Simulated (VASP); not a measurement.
Collinear spin orders of CrO₂ (space group P4_2/mnm), each at the geometry relaxed in the ferromagnetic state (one order's cell is shown).

```xyz
6
Lattice="4.4814 0.0000 0.0000 0.0000 4.4814 0.0000 0.0000 0.0000 2.9807" Properties=species:S:1:pos:R:3 pbc="T T T"
Cr     0.0000     0.0000     1.4904
Cr     2.2407     2.2407     0.0000
O      0.8893     0.8893     0.0000
O      3.5921     3.5921     0.0000
O      1.3514     3.1300     1.4904
O      3.1300     1.3514     1.4904
```

All values below come from PBE GGA + U (Dudarev), VASP's PBE PAW potentials (set 64) (plane waves; VASP 6.6.1). Settings: 520 eV cut-off, 8×8×10 Γ-centred mesh, Gaussian smearing of 0.050 eV, potentials Cr_pv O, U − J: Cr 3.70 eV.

The run has a spin-polarised start.

### Question
Which of these orders lies lowest, and by how much: ferromagnetic; moments of sites 2 reversed?

### Answer
The order «ferromagnetic» lies lowest, by 60.9 meV/atom.
| order | energy over the lowest (meV/atom) | largest site moment (μB) |
|---|---|---|
| ferromagnetic | 0.0 | 2.45 |
| moments of sites 2 reversed | 60.9 | 2.09 |

The structure comes from a computed database's CrO2 entry (P4_2/mnm); how it stands against other phases isn't given here. It was relaxed first, which changed the volume by +6 %.
